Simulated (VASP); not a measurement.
VASP runs on NaH share one base input (PBEsol GGA, plane waves, VASP's PBE PAW potentials (set 64)) and change the settings named in each case.

### INCAR
```
! general
SYSTEM  =  NaH
PREC    =  Accurate
ENCUT   =  300
LREAL   =  Auto
LASPH   =  T

! electronic loop
EDIFF   =  1E-6
NELM    =  100
ALGO    =  Normal

! smearing
ISMEAR  =  -1
SIGMA   =  0.1

! functional
GGA     =  PS

! ions
ISIF    =  2

! output
LWAVE   =  F
LCHARG  =  F
```

### KPOINTS
```
Automatic mesh
0
Gamma
3 3 1
0 0 0
```

### POSCAR
```
NaH
1.0
  6.8584870000   0.0000000000   0.0000000000
  3.4292440000   5.9396240000   0.0000000000
  0.0000000000   0.0000000000  20.8890000000
Na H
12 12
Cart
  7.7157982500   4.4547180000   8.3778050070
  2.5719327500   1.4849060000   8.3778050070
  6.0011762500   1.4849060000   8.3778050070
  4.2865547500   4.4547180000   8.3778050070
  4.2865580126   2.4748453132  11.1333983310
  9.4304235126   5.4446573132  11.1333983310
  6.0011800126   5.4446573132  11.1333983310
  7.7158015126   2.4748453132  11.1333983310
  0.8573074874   0.4949666868  13.8889916550
  6.0011729874   3.4647786868  13.8889916550
  2.5719294874   3.4647786868  13.8889916550
  4.2865509874   0.4949666868  13.8889916550
  9.4304235126   5.4446573132   7.0000083450
  4.2865580126   2.4748453132   7.0000083450
  7.7158015126   2.4748453132   7.0000083450
  6.0011800126   5.4446573132   7.0000083450
  6.0011729874   3.4647786868   9.7556016690
  0.8573074874   0.4949666868   9.7556016690
  4.2865509874   0.4949666868   9.7556016690
  2.5719294874   3.4647786868   9.7556016690
  2.5719327500   1.4849060000  12.5111949930
  7.7157982500   4.4547180000  12.5111949930
  4.2865547500   4.4547180000  12.5111949930
  6.0011762500   1.4849060000  12.5111949930
```

POTCAR, in this order: Na_pv H (PBE.64 set). Program: vasp_std.

| change | E(σ→0) (eV/atom) | −TS (eV) |
|---|---|---|
| base run | -2.2058 | -0.2688 |
| EDIFF = 1E-09, ENCUT = 420, KPOINTS 5×5×1 Γ-centred mesh | -2.2078 | -0.2846 |
| EDIFF = 1E-04, ENCUT = 180, SIGMA = 0.5 | -1.8175 | -3.6260 |
| ENCUT = 210, SIGMA = 0.2, KPOINTS 4×4×1 Γ-centred mesh | -2.1431 | -0.8601 |
| ENCUT = 150, ISMEAR = 1, SIGMA = 0.272, KPOINTS 2×2×1 Γ-centred mesh | -0.0385 | -0.2562 |
| ENCUT = 240, GGA removed, SIGMA = 0.5, KPOINTS 6×6×1 Γ-centred mesh, POTCAR Na_pv H (LDA.64 set) | -2.3476 | -3.6295 |
 Energies of different potentials or functionals have different zeros.  The cell holds a wide vacuum, so values per volume refer to the whole cell.

Left out are runs that ran out of time, are held back, or changed the cell or the kind of run, fixed moments of cells without a moment, rows past the twelfth, gaps on odd meshes, pressures of charged cells and columns that move by less than the noise.

The cell is a sheet or thin cut with vacuum, built from a database entry that may be metastable or hypothetical.
